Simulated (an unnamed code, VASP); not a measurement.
# Cross-check of Al3Ga5N8 (GaN/AlGaN (0001) stack, 3 of 24 barrier cations Ga) between VASP and the unnamed code

Wanted: the spread between two codes on one cell, functional and k mesh. The structure shown is the start of the unnamed-code relaxation below; VASP solves that cell, so the two are compared at the walk's first step.

Calculated with the unnamed code; plane waves, with VASP 6.6.1 beside it; PBE.

### 1. The starting structure

The cell holds 112 atoms: 35 Ga, 56 N and 21 Al. Cell: a = 6.440 Å, b = 6.440 Å, c = 35.960 Å, α = 90.0°, β = 90.0°, γ = 120.0°. It derives from GaN (wurtzite GaN). Wurtzite (0001) bilayers, 2 x 2 surface cells at the lattice constant of GaN (3.22 A): 8 of GaN and 6 of AlN with 3 of 24 Al given to Ga at random, periodic; (so at first; earlier steps may have moved the atoms), displaced by a Gaussian of 0.015 A. Lattice constants are starting values near those of PBE. The structure's axis is c.

### 2. The unnamed code: relaxation, PBE

The unnamed code runs on its default PAW (the set named soft_2) files.

The two programs are compared at the cell with which this relaxation starts, whose forces are those of its first step.

input.yaml

```yaml
crystal:
  lattice:
    - [6.44, 0.0, 0.0]
    - [-3.22, 5.5772, 0.0]
    - [0.0, 0.0, 35.96]
  atoms:
    - { symbol: Ga, position: [0.16963, 0.33169, 0.01758] }
    - { symbol: "N", position: [0.16533, 0.33566, 0.0719] }
    - { symbol: Ga, position: [0.00304, 0.99795, 0.09079] }
    - { symbol: "N", position: [0.00139, 0.00393, 0.14486] }
    - { symbol: Ga, position: [0.1654, 0.3323, 0.16399] }
    - { symbol: "N", position: [0.16387, 0.33287, 0.21821] }
    - { symbol: Ga, position: [0.00088, 0.00157, 0.23591] }
    - { symbol: "N", position: [0.00388, 0.00242, 0.29164] }
    - { symbol: Ga, position: [0.16785, 0.33149, 0.30918] }
    - { symbol: "N", position: [0.16413, 0.33261, 0.36451] }
    - { symbol: Ga, position: [0.99786, 0.99893, 0.3818] }
    - { symbol: "N", position: [0.99713, 0.99819, 0.43715] }
    - { symbol: Ga, position: [0.16438, 0.33396, 0.45564] }
    - { symbol: "N", position: [0.16814, 0.33282, 0.50964] }
    - { symbol: Ga, position: [0.00054, 0.00455, 0.52783] }
    - { symbol: "N", position: [0.99877, 0.00051, 0.58375] }
    - { symbol: Al, position: [0.16778, 0.33499, 0.59912] }
    - { symbol: "N", position: [0.16431, 0.33026, 0.65225] }
    - { symbol: Al, position: [0.0003, 0.00158, 0.66887] }
    - { symbol: "N", position: [0.00255, 0.00077, 0.72228] }
    - { symbol: Al, position: [0.16659, 0.3367, 0.73826] }
    - { symbol: "N", position: [0.16663, 0.33465, 0.7914] }
    - { symbol: Al, position: [0.00468, 0.00409, 0.80848] }
    - { symbol: "N", position: [0.99481, 0.99612, 0.86075] }
    - { symbol: Al, position: [0.16822, 0.33569, 0.87722] }
    - { symbol: "N", position: [0.16154, 0.33251, 0.93082] }
    - { symbol: Al, position: [0.00156, 0.00205, 0.94651] }
    - { symbol: "N", position: [0.99978, 0.0005, 0.00017] }
    - { symbol: Ga, position: [0.16729, 0.83365, 0.01752] }
    - { symbol: "N", position: [0.16771, 0.83366, 0.07333] }
    - { symbol: Ga, position: [0.00304, 0.5005, 0.0905] }
    - { symbol: "N", position: [0.99908, 0.50114, 0.14575] }
    - { symbol: Ga, position: [0.16592, 0.83345, 0.16326] }
    - { symbol: "N", position: [0.16769, 0.83213, 0.21909] }
    - { symbol: Ga, position: [0.00174, 0.5016, 0.23592] }
    - { symbol: "N", position: [0.00139, 0.50199, 0.29104] }
    - { symbol: Ga, position: [0.16609, 0.83342, 0.30866] }
    - { symbol: "N", position: [0.16854, 0.83561, 0.36394] }
    - { symbol: Ga, position: [0.99905, 0.49647, 0.38208] }
    - { symbol: "N", position: [0.99774, 0.50302, 0.43732] }
    - { symbol: Ga, position: [0.16557, 0.83125, 0.45548] }
    - { symbol: "N", position: [0.16875, 0.82834, 0.51053] }
    - { symbol: Ga, position: [0.00425, 0.50091, 0.52731] }
    - { symbol: "N", position: [0.00177, 0.49951, 0.58262] }
    - { symbol: Al, position: [0.16454, 0.83481, 0.59933] }
    - { symbol: "N", position: [0.16591, 0.83473, 0.65191] }
    - { symbol: Al, position: [0.00193, 0.50013, 0.66844] }
    - { symbol: "N", position: [0.00093, 0.50234, 0.72223] }
    - { symbol: Ga, position: [0.16809, 0.8337, 0.73807] }
    - { symbol: "N", position: [0.16842, 0.83396, 0.79172] }
    - { symbol: Ga, position: [0.996, 0.49345, 0.808] }
    - { symbol: "N", position: [0.00569, 0.50119, 0.86091] }
    - { symbol: Al, position: [0.16619, 0.83301, 0.87709] }
    - { symbol: "N", position: [0.16336, 0.83194, 0.93006] }
    - { symbol: Al, position: [0.00018, 0.4992, 0.94681] }
    - { symbol: "N", position: [0.00092, 0.50265, 9.0e-05] }
    - { symbol: Ga, position: [0.66922, 0.32823, 0.01753] }
    - { symbol: "N", position: [0.67217, 0.34013, 0.07276] }
    - { symbol: Ga, position: [0.4998, 0.99939, 0.09121] }
    - { symbol: "N", position: [0.50025, 0.00183, 0.14558] }
    - { symbol: Ga, position: [0.66412, 0.33418, 0.16372] }
    - { symbol: "N", position: [0.66953, 0.33304, 0.21832] }
    - { symbol: Ga, position: [0.50163, 0.00065, 0.23649] }
    - { symbol: "N", position: [0.50139, 0.00312, 0.29159] }
    - { symbol: Ga, position: [0.6726, 0.33632, 0.30951] }
    - { symbol: "N", position: [0.66369, 0.33495, 0.36447] }
    - { symbol: Ga, position: [0.50329, 0.00281, 0.38192] }
    - { symbol: "N", position: [0.50116, 0.99849, 0.43797] }
    - { symbol: Ga, position: [0.6612, 0.3286, 0.45426] }
    - { symbol: "N", position: [0.66309, 0.33032, 0.51083] }
    - { symbol: Ga, position: [0.49743, 0.99639, 0.52827] }
    - { symbol: "N", position: [0.49697, 0.99667, 0.58324] }
    - { symbol: Al, position: [0.66753, 0.33216, 0.59959] }
    - { symbol: "N", position: [0.66914, 0.33768, 0.6526] }
    - { symbol: Al, position: [0.50378, 0.00029, 0.66801] }
    - { symbol: "N", position: [0.50497, 0.99853, 0.72183] }
    - { symbol: Al, position: [0.66476, 0.33279, 0.73814] }
    - { symbol: "N", position: [0.66803, 0.33511, 0.79218] }
    - { symbol: Al, position: [0.49806, 0.99668, 0.80707] }
    - { symbol: "N", position: [0.4962, 0.9955, 0.8613] }
    - { symbol: Al, position: [0.66509, 0.3325, 0.87708] }
    - { symbol: "N", position: [0.66226, 0.33102, 0.93076] }
    - { symbol: Al, position: [0.50084, 0.99881, 0.94736] }
    - { symbol: "N", position: [0.49649, 0.99907, 0.9999] }
    - { symbol: Ga, position: [0.66277, 0.83854, 0.01795] }
    - { symbol: "N", position: [0.66699, 0.83885, 0.0731] }
    - { symbol: Ga, position: [0.50018, 0.49837, 0.0907] }
    - { symbol: "N", position: [0.49752, 0.50214, 0.14556] }
    - { symbol: Ga, position: [0.6686, 0.83657, 0.16363] }
    - { symbol: "N", position: [0.66765, 0.83408, 0.21827] }
    - { symbol: Ga, position: [0.50402, 0.50415, 0.23669] }
    - { symbol: "N", position: [0.50088, 0.49764, 0.29107] }
    - { symbol: Ga, position: [0.66497, 0.83665, 0.30913] }
    - { symbol: "N", position: [0.66888, 0.83123, 0.36411] }
    - { symbol: Ga, position: [0.50146, 0.50248, 0.38212] }
    - { symbol: "N", position: [0.50051, 0.50004, 0.43723] }
    - { symbol: Ga, position: [0.66418, 0.83355, 0.45487] }
    - { symbol: "N", position: [0.6672, 0.83466, 0.50973] }
    - { symbol: Ga, position: [0.4994, 0.4992, 0.52798] }
    - { symbol: "N", position: [0.50054, 0.49743, 0.58311] }
    - { symbol: Al, position: [0.6695, 0.82938, 0.59865] }
    - { symbol: "N", position: [0.66424, 0.83258, 0.65307] }
    - { symbol: Al, position: [0.4991, 0.49813, 0.66878] }
    - { symbol: "N", position: [0.50011, 0.50302, 0.72204] }
    - { symbol: Al, position: [0.66901, 0.83155, 0.73931] }
    - { symbol: "N", position: [0.66947, 0.83509, 0.79141] }
    - { symbol: Al, position: [0.49714, 0.49767, 0.80751] }
    - { symbol: "N", position: [0.49852, 0.50076, 0.86061] }
    - { symbol: Al, position: [0.6694, 0.8359, 0.87679] }
    - { symbol: "N", position: [0.66912, 0.83269, 0.93096] }
    - { symbol: Ga, position: [0.50253, 0.50302, 0.94619] }
    - { symbol: "N", position: [0.5017, 0.5039, 0.99974] }
kpoints:
  mp_grid: { grid: [3, 3, 1] }
hamiltonian:
  xc: pbe
scf:
  occupations: { method: fermi_dirac, width: 0.025 }
output:
  forces: true
relax:
  f_tol: 0.04
  max_steps: 150
  cell: { fix: [a, b, alpha, beta, gamma] }
```

Command:

```console
$ dft run input.yaml --threads 5 --pin off --max-ram 81920MiB --backend cuda --events-out ev --progress --plain --runs-dir out
```

Numbers of over 12 decimals in the logs are rounded to 6 here.

The program printed:

```text
Engine: dft, x86_64-unknown-linux-gnu
Pseudopotentials: kind: paw
Pseudopotential: Ga, paw, valence charge 13, recommended cutoff 420 eV (normal), Ga.paw
Pseudopotential: N, paw, valence charge 5, recommended cutoff 420 eV (normal), N.paw
Pseudopotential: Al, paw, valence charge 3, recommended cutoff 420 eV (normal), Al.paw
Functional definition: PBE
  parameter kappa = 0.804
  parameter beta = 0.066725
  exchange = pbe_x(kappa = kappa, mu = beta*pi^2/3)
  correlation = pbe_c(beta = beta)
device memory: the entry about to start is reckoned to put 26.6 GiB on a device that reports 78.6 GiB free
GPU FFT provider: cuFFT
GPU libraries: cuBLAS 13.8.2, cuFFT 12.4.0, cuSOLVER 12.3.4
Crystal: 112 atoms, lattice volume = 1291.581 Å³
Basis set: ecut = 420 eV, 25309 PW (Γ), exchange–correlation on 90×90×486 points (8 copies of the dense FFT grid, shifted against one another)
Bands: 511, of which v1, the nominal top of the filled ones, is band 399 counted from 1 (398 counted from 0)
Symmetry: 1 space group operations
Space group: P1 (ITA 1), of the structure as read, at distance tolerance 1.1e-4 Å
k-points: 5 of 9 (time reversal used)
Non-local potential: Ga, projectors of the file, l = 0: 2, l = 1: 2, l = 2: 3, l = 3: 1
Non-local potential: N, projectors of the file, l = 0: 2, l = 1: 2, l = 2: 1
Non-local potential: Al, projectors of the file, l = 0: 2, l = 1: 2, l = 2: 1
PAW form: soft (Blöchl's): semilocal exchange-correlation on the pseudo side does not see the compensation charge
PAW one-centre angular grid: Ga, 590 points (default); XC on 64 Gauss nodes
PAW one-centre angular grid: N, 110 points (default); XC on 64 Gauss nodes
PAW one-centre angular grid: Al, 110 points (default); XC on 64 Gauss nodes
Initial density: superposition of atomic densities (neutral atoms: chi_scale 0, normalization atom), corrected by the library's trained network
Initial wavefunctions: pseudopotential atomic-orbital guess
GPU buffer pool allocated for 492075 grid points (all kernels)
GPU transforms: local potential and band sums: pruned to the plane-wave sphere, on 45×45×243
Functional: x = pbe(κ = 0.804, μ = 0.219515), c = pbe(β = 0.066725)
SCF iter   1: F=—  HF=-165284.397849 eV  |F-HF|=—  |Δ(HF+E_count)|=         —  Δρ=1.10e-3  dr2=4.09e-2  ethr=1.77e-3  ⟨swp⟩=6.0  Hψ=9771  notcnv=0  defer=130
preconditioner: auto → Resta (q_TF=auto, 2.518 Å⁻¹)  ε∞=4.5  [insulator: Δε(μ)=1.752 eV  Ē_g=15.670 eV  σ=0.025 eV  W_gap=1.00  n_scr=370 (ndim 8)  ℏωp=29.2 eV  f_vac=0.000  D(μ)=0.00/eV (n_scr^D=0)  ε∞_Penn≈4.5]
SCF iter   2: F=—  HF=-165284.402605 eV  |F-HF|=—  |Δ(HF+E_count)|=   4.76e-3  Δρ=6.52e-4  dr2=2.28e-2  ethr=5.13e-6  ⟨swp⟩=2.0  Hψ=4522  notcnv=0  defer=431
SCF iter   3: F=—  HF=-165284.403962 eV  |F-HF|=—  |Δ(HF+E_count)|=   1.36e-3  Δρ=3.31e-4  dr2=6.58e-3  ethr=2.85e-6  ⟨swp⟩=2.0  Hψ=3367  notcnv=0  defer=431
SCF iter   4: F=—  HF=-165284.401730 eV  |F-HF|=—  |Δ(HF+E_count)|=   2.23e-3  Δρ=1.40e-4  dr2=3.29e-3  ethr=8.25e-7  ⟨swp⟩=2.0  Hψ=3863  notcnv=0  defer=431
SCF iter   5: F=—  HF=-165284.401586 eV  |F-HF|=—  |Δ(HF+E_count)|=   1.44e-4  Δρ=8.70e-5  dr2=1.04e-3  ethr=4.12e-7  ⟨swp⟩=2.0  Hψ=2415  notcnv=0  defer=431
SCF iter   6: F=—  HF=-165284.401207 eV  |F-HF|=—  |Δ(HF+E_count)|=   3.78e-4  Δρ=4.09e-5  dr2=2.55e-4  ethr=1.30e-7  ⟨swp⟩=2.0  Hψ=2486  notcnv=0  defer=431
SCF iter   7: F=—  HF=-165284.401154 eV  |F-HF|=—  |Δ(HF+E_count)|=   5.36e-5  Δρ=2.26e-5  dr2=1.42e-5  ethr=3.20e-8  ⟨swp⟩=2.0  Hψ=3292  notcnv=0  defer=431
SCF iter   8: F=—  HF=-165284.402506 eV  |F-HF|=—  |Δ(HF+E_count)|=   1.35e-3  Δρ=1.72e-5  dr2=3.34e-6  ethr=1.77e-9  ⟨swp⟩=2.0  Hψ=4546  notcnv=0  defer=523
SCF iter   9: F=—  HF=-165284.402504 eV  |F-HF|=—  |Δ(HF+E_count)|=   2.32e-6  Δρ=5.51e-6  dr2=5.47e-7  ethr=4.19e-10  ⟨swp⟩=2.0  Hψ=4017  notcnv=0  defer=523
SCF iter  10: F=-165284.402504 eV  HF=-165284.402504 eV  |F-HF|=4.56e-8  |Δ(HF+E_count)|=   5.39e-8  Δρ=1.57e-6  dr2=5.72e-8  ethr=1.25e-11  ⟨swp⟩=2.0  Hψ=8352  notcnv=0
SCF 1 converged in 10 iterations: F = -165284.402504 eV  dr2 = 5.72e-8
  greatest PAW one-centre occupation: 0.995 electrons in one spin orbital (limit 2), on the Ga atom at site 50 (counted from 0), in its partial waves of l = 2
relax step   1: F+E_penalty+E_count = -165284.40250410 eV  Δ(F+E_penalty+E_count) = +0.000e0 eV  max|allowed force component| = 1.258e0 eV/Å  Δτ_max = 0.0000 Å  P = -2.823 GPa  Ω = 1291.581 Å³  fix = [a, b, alpha, beta, gamma]  reactions: a -4.418, b -4.208 GPa; alpha -0.069, beta +0.055, gamma +2.621 GPa/rad  (10 SCF iters, dr2 threshold 1.00e-7 eV, accepted)
device memory: the entry about to start is reckoned to put 25.6 GiB (of the 26.6 GiB reckoned in all, the device holds 1.0 GiB already) on a device that reports 77.6 GiB free
GPU FFT provider: cuFFT
GPU libraries: cuBLAS 13.8.2, cuFFT 12.4.0, cuSOLVER 12.3.4
Crystal: 112 atoms, lattice volume = 1291.077 Å³
[...]
- { symbol: Ga, position: [0.000177401, 0.000335714, 0.236564] }
    - { symbol: N, position: [0.000191117, 0.000294776, 0.291743] }
    - { symbol: Ga, position: [0.166858, 0.333616, 0.309446] }
    - { symbol: N, position: [0.166878, 0.333599, 0.364624] }
    - { symbol: Ga, position: [1.000222, 1.000257, 0.382318] }
    - { symbol: N, position: [1.000235, 1.000239, 0.437501] }
    - { symbol: Ga, position: [0.166852, 0.333563, 0.455189] }
    - { symbol: N, position: [0.166850, 0.333526, 0.510372] }
    - { symbol: Ga, position: [0.000312852, 0.000222706, 0.528166] }
    - { symbol: N, position: [1.000334, 0.00024428, 0.583491] }
    - { symbol: Al, position: [0.167167, 0.333726, 0.599049] }
    - { symbol: N, position: [0.167362, 0.333814, 0.652154] }
    - { symbol: Al, position: [-0.000348637, 0.000393415, 0.667948] }
    - { symbol: N, position: [-0.00405584, 0.00382801, 0.720961] }
    - { symbol: Al, position: [0.167344, 0.333276, 0.737422] }
    - { symbol: N, position: [0.170791, 0.329647, 0.790627] }
    - { symbol: Al, position: [-0.000328941, 0.000710603, 0.807501] }
    - { symbol: N, position: [1.000251, 1.000446, 0.860705] }
    - { symbol: Al, position: [0.167132, 0.332783, 0.876983] }
    - { symbol: N, position: [0.159891, 0.329557, 0.929986] }
    - { symbol: Al, position: [0.000202166, 8.358584200540682e-5, 0.946358] }
    - { symbol: N, position: [1.000070, 6.570794904093605e-5, -0.000357984] }
    - { symbol: Ga, position: [0.166779, 0.833399, 0.017738] }
    - { symbol: N, position: [0.166827, 0.833538, 0.072975] }
    - { symbol: Ga, position: [0.000249629, 0.500414, 0.090862] }
    - { symbol: N, position: [1.000250, 0.500432, 0.146016] }
    - { symbol: Ga, position: [0.166867, 0.833644, 0.163743] }
    - { symbol: N, position: [0.166870, 0.833650, 0.218896] }
    - { symbol: Ga, position: [0.000172685, 0.500277, 0.236567] }
    - { symbol: N, position: [0.000180685, 0.500266, 0.291745] }
    - { symbol: Ga, position: [0.166877, 0.833621, 0.309437] }
    - { symbol: N, position: [0.166889, 0.833601, 0.364617] }
    - { symbol: Ga, position: [1.000210, 0.500274, 0.382317] }
    - { symbol: N, position: [1.000232, 0.500262, 0.437499] }
    - { symbol: Ga, position: [0.166902, 0.833579, 0.455190] }
    - { symbol: N, position: [0.166914, 0.833548, 0.510377] }
    - { symbol: Ga, position: [0.000270891, 0.500255, 0.528167] }
    - { symbol: N, position: [0.000276573, 0.500288, 0.583494] }
    - { symbol: Al, position: [0.166897, 0.833526, 0.599148] }
    - { symbol: N, position: [0.166896, 0.833481, 0.652337] }
    - { symbol: Al, position: [-7.498656809520887e-5, 0.499561, 0.668051] }
    - { symbol: N, position: [-0.00351297, 0.492662, 0.721152] }
    - { symbol: Ga, position: [0.167256, 0.834196, 0.737512] }
    - { symbol: N, position: [0.170669, 0.840969, 0.792184] }
    - { symbol: Ga, position: [0.999703, 0.499041, 0.807604] }
    - { symbol: N, position: [0.000255931, 0.500171, 0.862343] }
    - { symbol: Al, position: [0.167630, 0.834930, 0.877029] }
    - { symbol: N, position: [0.167222, 0.834204, 0.930356] }
    - { symbol: Al, position: [0.0002714, 0.500335, 0.946171] }
[...]
- { symbol: Ga, position: [0.667715, 0.332765, 0.018015] }
[...]
- { symbol: Ga, position: [0.499978, 1.000166, 0.090860] }
[...]
- { symbol: Ga, position: [0.666802, 0.333692, 0.163672] }
[...]
- { symbol: Ga, position: [0.500251, 0.000334623, 0.236565] }
[...]
- { symbol: Ga, position: [0.666857, 0.333610, 0.309447] }
[...]
- { symbol: Ga, position: [0.500216, 0.000252165, 0.382319] }
[...]
- { symbol: Ga, position: [0.666917, 0.333566, 0.455187] }
[...]
- { symbol: Ga, position: [0.500202, 1.000224, 0.528163] }
[...]
- { symbol: Al, position: [0.666823, 0.333719, 0.599049] }
[...]
- { symbol: Al, position: [0.501058, 0.000399419, 0.667949] }
[...]
- { symbol: Al, position: [0.666257, 0.333271, 0.737425] }
[...]
- { symbol: Al, position: [0.501401, 1.000692, 0.807500] }
[...]
- { symbol: Al, position: [0.665967, 0.332752, 0.876981] }
[...]
- { symbol: Al, position: [0.500114, 1.000056, 0.946356] }
[...]
- { symbol: Ga, position: [0.667624, 0.835086, 0.018091] }
[...]
- { symbol: Ga, position: [0.500141, 0.500189, 0.090671] }
[...]
- { symbol: Ga, position: [0.666813, 0.833533, 0.163665] }
[...]
- { symbol: Ga, position: [0.500193, 0.500315, 0.236568] }
[...]
- { symbol: Ga, position: [0.666869, 0.833607, 0.309445] }
[...]
- { symbol: Ga, position: [0.500203, 0.500258, 0.382325] }
[...]
- { symbol: Ga, position: [0.666925, 0.833611, 0.455193] }
    - { symbol: N, position: [0.666962, 0.833625, 0.510383] }
    - { symbol: Ga, position: [0.500236, 0.500187, 0.528111] }
    - { symbol: N, position: [0.500226, 0.500179, 0.583382] }
    - { symbol: Al, position: [0.666783, 0.833297, 0.598994] }
    - { symbol: N, position: [0.666682, 0.833059, 0.652050] }
    - { symbol: Al, position: [0.500396, 0.500490, 0.668183] }
    - { symbol: N, position: [0.500500, 0.500678, 0.721467] }
    - { symbol: Al, position: [0.666899, 0.833468, 0.737666] }
    - { symbol: N, position: [0.666929, 0.833483, 0.791161] }
    - { symbol: Al, position: [0.500250, 0.500156, 0.807295] }
    - { symbol: N, position: [0.500279, 0.500214, 0.860690] }
    - { symbol: Al, position: [0.667217, 0.834076, 0.876680] }
    - { symbol: N, position: [0.670615, 0.840949, 0.929796] }
    - { symbol: Ga, position: [0.500327, 0.500400, 0.946655] }
    - { symbol: N, position: [0.500241, 0.500306, 1.001345] }
```

Elapsed: 12 s, on 1 × NVIDIA H100 80GB HBM3 with 5 threads of AMD EPYC 7R13 (Zen 3), shared host; peak memory 1.4 GiB.

The column dr2 measures how far the density is from self-consistency, as an energy; F and HF (Harris–Foulkes) agree once it is small.

[end of part 1 of 2]

[Lines on the potential files, build, host, timing and source positions are cut from VASP's logs without a mark.]

[Logs are printed without paths, hosts, clocks, repeated set-up lines and the standing remarks that a program may print on its own settings, such as how far it seeks lower states.]

[Hosts, paths, dates, database ids (printed as entryN), source tags and the programs' standing remarks are cut or masked in the printed files.]

[VASP runs that did not converge can be left out without a line of their own.]
